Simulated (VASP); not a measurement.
A run of VASP 6.6.1:

The input INCAR:

```
PREC = Accurate ; ENCUT = 520
EDIFF = 1E-5 ; ISMEAR = -1
SIGMA = 0.05 ; LREAL = False
LASPH = True ; NELM = 80
ALGO = Normal ; ISIF = 2
LWAVE = False ; LCHARG = False
GGA = PE ; NBANDS = 34
IBRION = 0 ; NSW = 40
POTIM = 1.0 ; TEBEG = 1200.0
TEEND = 1200.0 ; ISYM = 0
NELMIN = 4 ; RANDOM_SEED = 278149 0 0
MDALGO = 3 ; LANGEVIN_GAMMA = 10 10 10
```

KPOINTS

```
regular mesh
0
Gamma
  4 4 2
```

Contents of POSCAR:

```
LuBr2O2
1.0
    3.7526900000     -0.0007660000      0.0033560000
   -0.0007660000      3.7455880000      0.0009040000
    0.0074470000      0.0020060000      8.2894280000
Lu Br O
1 2 2
Direct
    0.7361370000      0.7917700000      0.3431950000
    0.2383330000      0.2827550000      0.1961380000
    0.7330700000      0.6913330000      0.8344780000
    0.7441240000      0.2734620000      0.5197490000
    0.2300320000      0.7007630000      0.5248490000
```

Potentials or basis: VASP PAW PBE potentials, release 64 (Lu, Br, O).

Launch:

```sh
$ cat potpaw_PBE.64/Lu/POTCAR potpaw_PBE.64/Br/POTCAR potpaw_PBE.64/O/POTCAR > POTCAR
$ mpirun -np 1 vasp_std > vasp.out
```

Hardware: 1 thread of Intel(R) Xeon(R) 6975P-C (Granite Rapids) (shared host).

Estimate the wall time of this run.

Run time: 14 min on 1 thread of Intel(R) Xeon(R) 6975P-C (Granite Rapids) (shared host), peak memory 0.33 GiB. Counts: scf iterations 242, k points 20, ion steps 40.
